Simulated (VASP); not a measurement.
# Excitations by TDDFT: valence bands in the pairs in 6 series

VASP 6.6.1, excitations by TDDFT. Wanted: first excitation within 0.05 eV.

How a row was found: one setting at a time is tightened, the rest of the input stays as it is, and the loosest value from which all tighter runs agree with the tightest within half of the tolerance is taken.

| Material | Functional | Valence bands in the pairs |
|---|---|---|
| GeSe (molecule in box) | LDA | 3 |
| GeSe (molecule in box) | PBE0 | 3 |
| GeSe (molecule in box) | PBE | 3 |
| CBr₂ClF (molecule in box) | PBE | 6 |
| CBr₂ClF (molecule in box) | LDA | 6 |
| CHBrClF (molecule in box) | HSE06 | 6 |

Timing: 6 timed runs behind this (inputs of 2 to 5 atoms) needed 6.3 to 49 min of wall time each (median 19 min), on 4 MPI ranks of various Intel Xeon processors. The hosts were shared with other jobs.
